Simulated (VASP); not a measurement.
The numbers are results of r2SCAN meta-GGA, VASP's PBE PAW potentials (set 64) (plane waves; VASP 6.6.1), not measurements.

The input files of a VASP run:

### INCAR
```
ALGO = Normal
DIPOL = 0.5 0.5 0.5
EDIFF = 1E-5
EDIFFG = -0.03
ENCUT = 400
IBRION = 2
IDIPOL = 3
ISIF = 2
ISMEAR = 0
LASPH = .TRUE.
LCHARG = .FALSE.
LDIPOL = .TRUE.
LMAXMIX = 4
LMIXTAU = .TRUE.
LREAL = .FALSE.
LWAVE = .TRUE.
METAGGA = R2SCAN
NELM = 100
NELMIN = 4
NSW = 50
PREC = Normal
SIGMA = 0.05
SYSTEM = MgSe(100) slab
```

**KPOINTS**
```
K-points
0
G
 5 5 1
0 0 0
```

### POSCAR
```
MgSe(100) slab
1.0
  3.8634361042   0.0000000000   0.0000000000
  0.0000000000   3.8634361042   0.0000000000
  0.0000000000   0.0000000000  25.9376776856
Mg Se
4 4
Cartesian
  0.0000000000   1.9317180521   8.8710488960
  1.9317180521   0.0000000000  11.6029088605
  0.0000000000   1.9317180521  14.3347688251
  1.9317180521   0.0000000000  17.0666287896
  0.0000000000   1.9317180521  11.6029088605
  1.9317180521   0.0000000000   8.8710488960
  0.0000000000   1.9317180521  17.0666287896
  1.9317180521   0.0000000000  14.3347688251
```

POTCAR, in this order: Mg Se (PBE.64 set). Program: vasp_std.

Output of the run:

### OSZICAR
```
...
DAV:  18    -0.846514473430E+02    0.30809E-03   -0.78552E-04   252   0.294E-01    0.790E-03
DAV:  19    -0.846516964332E+02   -0.24909E-03   -0.81324E-04   252   0.268E-01    0.903E-03
DAV:  20    -0.846521625329E+02   -0.46610E-03   -0.43159E-04   252   0.166E-01    0.701E-03
DAV:  21    -0.846521816657E+02   -0.19133E-04   -0.52932E-05   244   0.716E-02    0.530E-03
DAV:  22    -0.846522367622E+02   -0.55097E-04   -0.24130E-04   252   0.160E-01    0.206E-03
DAV:  23    -0.846519019948E+02    0.33477E-03   -0.16190E-04   252   0.147E-01    0.306E-03
DAV:  24    -0.846522047263E+02   -0.30273E-03   -0.22408E-04   252   0.120E-01    0.422E-03
DAV:  25    -0.846522173409E+02   -0.12615E-04   -0.19900E-05   212   0.478E-02    0.475E-03
DAV:  26    -0.846522577914E+02   -0.40450E-04   -0.27470E-05   228   0.439E-02    0.451E-03
DAV:  27    -0.846522524617E+02    0.53297E-05   -0.44196E-06   196   0.194E-02
   2 F= -.84652252E+02 E0= -.84652252E+02  d E =-.471076E-01
       N       E                     dE             d eps       ncg     rms          rms(c)
DAV:   1    -0.847042160059E+02   -0.51958E-01   -0.12573E+01   262   0.177E+01    0.132E+00
DAV:   2    -0.847754319598E+02   -0.71216E-01   -0.56529E-01   282   0.401E+00    0.664E-01
DAV:   3    -0.847340077007E+02    0.41424E-01   -0.34212E-02   297   0.136E+00    0.521E-01
DAV:   4    -0.847246590056E+02    0.93487E-02   -0.13876E-02   297   0.969E-01    0.268E-01
DAV:   5    -0.847156683057E+02    0.89907E-02   -0.18587E-02   276   0.962E-01    0.799E-02
DAV:   6    -0.847139334039E+02    0.17349E-02   -0.57901E-03   262   0.583E-01    0.530E-02
DAV:   7    -0.847157885700E+02   -0.18552E-02   -0.17951E-03   272   0.349E-01    0.313E-02
DAV:   8    -0.847151284571E+02    0.66011E-03   -0.15110E-03   272   0.273E-01    0.278E-02
DAV:   9    -0.847152036657E+02   -0.75209E-04   -0.12539E-03   262   0.276E-01    0.127E-02
DAV:  10    -0.847156055536E+02   -0.40189E-03   -0.39861E-04   282   0.166E-01    0.141E-02
DAV:  11    -0.847157471481E+02   -0.14159E-03   -0.25934E-04   282   0.162E-01    0.122E-02
DAV:  12    -0.847153038033E+02    0.44334E-03   -0.20999E-04   252   0.141E-01    0.716E-03
DAV:  13    -0.847157502038E+02   -0.44640E-03   -0.27242E-04   252   0.160E-01    0.428E-03
DAV:  14    -0.847156999436E+02    0.50260E-04   -0.15709E-04   257   0.137E-01    0.405E-03
DAV:  15    -0.847158011271E+02   -0.10118E-03   -0.39376E-05   237   0.658E-02    0.407E-03
DAV:  16    -0.847157864647E+02    0.14662E-04   -0.80704E-06   179   0.310E-02    0.246E-03
DAV:  17    -0.847157882235E+02   -0.17588E-05   -0.15870E-05   214   0.490E-02
   3 F= -.84715788E+02 E0= -.84715788E+02  d E =-.110643E+00
       N       E                     dE             d eps       ncg     rms          rms(c)
DAV:   1    -0.847162456368E+02   -0.45917E-03   -0.25350E-01   267   0.245E+00    0.173E-01
DAV:   2    -0.847153594018E+02    0.88624E-03   -0.11029E-02   287   0.535E-01    0.786E-02
DAV:   3    -0.847167490251E+02   -0.13896E-02   -0.74989E-04   275   0.170E-01    0.666E-02
DAV:   4    -0.847168581761E+02   -0.10915E-03   -0.19175E-04   310   0.946E-02    0.303E-02
DAV:   5    -0.847173572379E+02   -0.49906E-03   -0.48416E-04   252   0.131E-01    0.937E-03
DAV:   6    -0.847172686394E+02    0.88598E-04   -0.14113E-04   252   0.104E-01    0.812E-03
DAV:   7    -0.847174253522E+02   -0.15671E-03   -0.83372E-05   252   0.812E-02    0.421E-03
DAV:   8    -0.847174164111E+02    0.89411E-05   -0.91392E-06   207   0.326E-02
   4 F= -.84717416E+02 E0= -.84717416E+02  d E =-.112272E+00
       N       E                     dE             d eps       ncg     rms          rms(c)
DAV:   1    -0.847358420502E+02   -0.18417E-01   -0.76299E-01   252   0.467E+00    0.296E-01
DAV:   2    -0.847380324074E+02   -0.21904E-02   -0.34848E-02   257   0.997E-01    0.167E-01
DAV:   3    -0.847391704259E+02   -0.11380E-02   -0.20293E-03   252   0.385E-01    0.139E-01
DAV:   4    -0.847393038205E+02   -0.13339E-03   -0.91524E-04   262   0.226E-01    0.530E-02
DAV:   5    -0.847395373759E+02   -0.23356E-03   -0.54119E-04   277   0.164E-01    0.826E-03
DAV:   6    -0.847395898892E+02   -0.52513E-04   -0.17467E-04   272   0.104E-01    0.143E-02
DAV:   7    -0.847396048482E+02   -0.14959E-04   -0.55314E-05   262   0.699E-02    0.692E-03
DAV:   8    -0.847396247658E+02   -0.19918E-04   -0.23437E-05   188   0.536E-02    0.608E-03
DAV:   9    -0.847396346062E+02   -0.98404E-05   -0.78707E-06   164   0.299E-02
   5 F= -.84739635E+02 E0= -.84739635E+02  d E =-.222182E-01
       N       E                     dE             d eps       ncg     rms          rms(c)
DAV:   1    -0.847463441532E+02   -0.67194E-02   -0.24945E+00   252   0.841E+00    0.545E-01
DAV:   2    -0.847567105977E+02   -0.10366E-01   -0.11284E-01   272   0.176E+00    0.306E-01
DAV:   3    -0.847582083199E+02   -0.14977E-02   -0.52054E-03   252   0.605E-01    0.252E-01
DAV:   4    -0.847578409053E+02    0.36741E-03   -0.19943E-03   262   0.329E-01    0.974E-02
DAV:   5    -0.847583205390E+02   -0.47963E-03   -0.15475E-03   265   0.277E-01    0.154E-02
DAV:   6    -0.847585464835E+02   -0.22594E-03   -0.48030E-04   252   0.181E-01    0.259E-02
DAV:   7    -0.847585149217E+02    0.31562E-04   -0.14351E-04   252   0.123E-01    0.131E-02
DAV:   8    -0.847586305578E+02   -0.11564E-03   -0.92923E-05   252   0.107E-01    0.131E-02
DAV:   9    -0.847586697162E+02   -0.39158E-04   -0.40067E-05   236   0.696E-02    0.358E-03
DAV:  10    -0.847586416955E+02    0.28021E-04   -0.61716E-06   189   0.291E-02    0.377E-03
DAV:  11    -0.847586606113E+02   -0.18916E-04   -0.79619E-06   172   0.308E-02    0.242E-03
DAV:  12    -0.847586756923E+02   -0.15081E-04   -0.65301E-06   169   0.282E-02    0.268E-03
DAV:  13    -0.847586788890E+02   -0.31967E-05   -0.29134E-06   156   0.208E-02
   6 F= -.84758679E+02 E0= -.84758679E+02  d E =-.412625E-01
       N       E                     dE             d eps       ncg     rms          rms(c)
DAV:   1    -0.847586916487E+02   -0.15956E-04   -0.84017E-02   252   0.154E+00    0.970E-02
DAV:   2    -0.847586380696E+02    0.53579E-04   -0.39532E-03   252   0.350E-01    0.541E-02
DAV:   3    -0.847589796862E+02   -0.34162E-03   -0.27785E-04   252   0.143E-01    0.455E-02
DAV:   4    -0.847590401316E+02   -0.60445E-04   -0.12390E-04   252   0.884E-02    0.181E-02
DAV:   5    -0.847590761489E+02   -0.36017E-04   -0.66914E-05   262   0.710E-02    0.293E-03
DAV:   6    -0.847590691215E+02    0.70274E-05   -0.37885E-05   228   0.649E-02
   7 F= -.84759069E+02 E0= -.84759069E+02  d E =-.416527E-01
       N       E                     dE             d eps       ncg     rms          rms(c)
DAV:   1    -0.847631064599E+02   -0.40303E-02   -0.33856E-01   252   0.290E+00    0.257E-01
DAV:   2    -0.847640967530E+02   -0.99029E-03   -0.14600E-02   287   0.664E-01    0.654E-02
DAV:   3    -0.847651221335E+02   -0.10254E-02   -0.74300E-04   257   0.182E-01    0.447E-02
DAV:   4    -0.847648167832E+02    0.30535E-03   -0.40328E-04   252   0.139E-01    0.155E-02
DAV:   5    -0.847652669092E+02   -0.45013E-03   -0.19557E-04   252   0.123E-01    0.782E-03
DAV:   6    -0.847652653857E+02    0.15234E-05   -0.24609E-05   204   0.569E-02
   8 F= -.84765265E+02 E0= -.84765265E+02  d E =-.619626E-02
       N       E                     dE             d eps       ncg     rms          rms(c)
DAV:   1    -0.847654843409E+02   -0.21743E-03   -0.69824E-02   252   0.132E+00    0.119E-01
DAV:   2    -0.847656193555E+02   -0.13501E-03   -0.30804E-03   282   0.306E-01    0.286E-02
DAV:   3    -0.847658909145E+02   -0.27156E-03   -0.17644E-04   252   0.872E-02    0.195E-02
DAV:   4    -0.847657638047E+02    0.12711E-03   -0.15792E-04   252   0.941E-02    0.586E-03
DAV:   5    -0.847659230825E+02   -0.15928E-03   -0.98729E-05   252   0.953E-02    0.347E-03
DAV:   6    -0.847659181577E+02    0.49248E-05   -0.15798E-05   180   0.514E-02
   9 F= -.84765918E+02 E0= -.84765918E+02  d E =-.684904E-02
```

File OUTCAR:
```
------------------------ aborting loop because EDIFF is reached ----------------------------------------
  FORCE on cell =-STRESS in cart. coord.  units (eV):
  Direction    XX          YY          ZZ          XY          YZ          ZX
  --------------------------------------------------------------------------------------
  Total       -2.7638489     -2.7638489     -0.2182309      0.0000000      0.0000000      0.0000000
  in kB      -11.4379007    -11.4379007     -0.9031258      0.0000000      0.0000000      0.0000000
  external PRESSURE =      -7.9263091 kB  Pullay stress =       0.0000000 kB
  volume of cell :      387.15
      direct lattice vectors                 reciprocal lattice vectors
     3.863436104  0.000000000  0.000000000     0.258836945  0.000000000  0.000000000
     0.000000000  3.863436104  0.000000000     0.000000000  0.258836945  0.000000000
     0.000000000  0.000000000 25.937677686     0.000000000  0.000000000  0.038553953
 POSITION                                       TOTAL-FORCE (eV/Angst)
 -----------------------------------------------------------------------------------
      0.00000      1.93172      9.03367        -0.000000      0.000000     -0.001641
      1.93172      0.00000     11.48861        -0.000000      0.000000      0.009794
      0.00000      1.93172     14.44907         0.000000     -0.000000     -0.009794
      1.93172      0.00000     16.90400        -0.000000     -0.000000      0.001641
      0.00000      1.93172     11.64863        -0.000000     -0.000000      0.003269
      1.93172      0.00000      8.75970         0.000000      0.000000      0.027617
      0.00000      1.93172     17.17798        -0.000000      0.000000     -0.027617
      1.93172      0.00000     14.28905         0.000000      0.000000     -0.003269
 -----------------------------------------------------------------------------------
    total drift:                                0.000000     -0.000000      0.000000
  FREE ENERGIE OF THE ION-ELECTRON SYSTEM (eV)
  ---------------------------------------------------
  free  energy   TOTEN  =       -84.7659181577 eV

  energy  without entropy=      -84.7659181577  energy(sigma->0) =      -84.76591816

 reached required accuracy - stopping structural energy minimisation
```
(Selected blocks of OUTCAR.)

**CONTCAR**
```
MgSe(100) slab
   1.00000000000000
     3.8634361041999998    0.0000000000000000    0.0000000000000000
     0.0000000000000000    3.8634361041999998    0.0000000000000000
     0.0000000000000000    0.0000000000000000   25.9376776856000006
  Mg              Se
     4     4
Direct
     0.0000000000000000    0.5000000000000000    0.3482838450651809
     0.5000000000000000    0.0000000000000000    0.4429311885313272
     0.0000000000000000    0.5000000000000000    0.5570688114686727
     0.5000000000000000    0.0000000000000000    0.6517161549348188
     0.0000000000000000    0.5000000000000000    0.4491005895726418
     0.5000000000000000    0.0000000000000000    0.3377210659535912
     0.0000000000000000    0.5000000000000000    0.6622789340464088
     0.5000000000000000    0.0000000000000000    0.5508994104273581
```

**OUTCAR**
```
 val. band max:       -2.0921854826   @ k =   0.2000   0.0000   0.0000

 cond. band min:       0.9205981247   @ k =   0.0000   0.0000   0.0000


 Fermi energy:        -1.8070267472

 k-point     1 :       0.0000    0.0000    0.0000
  band No.  band energies     occupation
      1     -15.1215      2.00000
      2     -14.6084      2.00000
      3     -14.1333      2.00000
      4     -13.8846      2.00000
      5      -5.8710      2.00000
      6      -4.8288      2.00000
      7      -3.5531      2.00000
      8      -3.5531      2.00000
      9      -3.5044      2.00000
     10      -3.0209      2.00000
     11      -3.0209      2.00000
     12      -2.5138      2.00000
     13      -2.4922      2.00000
     14      -2.4922      2.00000
     15      -2.1009      2.00000
     16      -2.1009      2.00000
     17       0.9206      0.00000
     18       1.0436      0.00000
     19       1.8538      0.00000
     20       2.3639      0.00000
     21       2.8477      0.00000

 k-point     2 :       0.2000    0.0000    0.0000
  band No.  band energies     occupation
      1     -14.9098      2.00000
      2     -14.4402      2.00000
      3     -14.0086      2.00000
      4     -13.8304      2.00000
      5      -5.7828      2.00000
      6      -5.3925      2.00000
      7      -4.5703      2.00000
      8      -4.4817      2.00000
      9      -3.7278      2.00000
     10      -3.4798      2.00000
     11      -3.3406      2.00000
     12      -2.8547      2.00000
     13      -2.6004      2.00000
     14      -2.3871      2.00000
     15      -2.3298      2.00000
     16      -2.0922      2.00000
     17       1.7774      0.00000
     18       2.1942      0.00000
     19       2.3209      0.00000
     20       2.9395      0.00000
     21       3.6563      0.00000

 k-point     3 :       0.4000    0.0000    0.0000
  band No.  band energies     occupation
      1     -14.4187      2.00000
      2     -14.1585      2.00000
      3     -13.8161      2.00000
...
```

The cell is a thin slab with vacuum, built from MgSe (rock salt): (100) face.
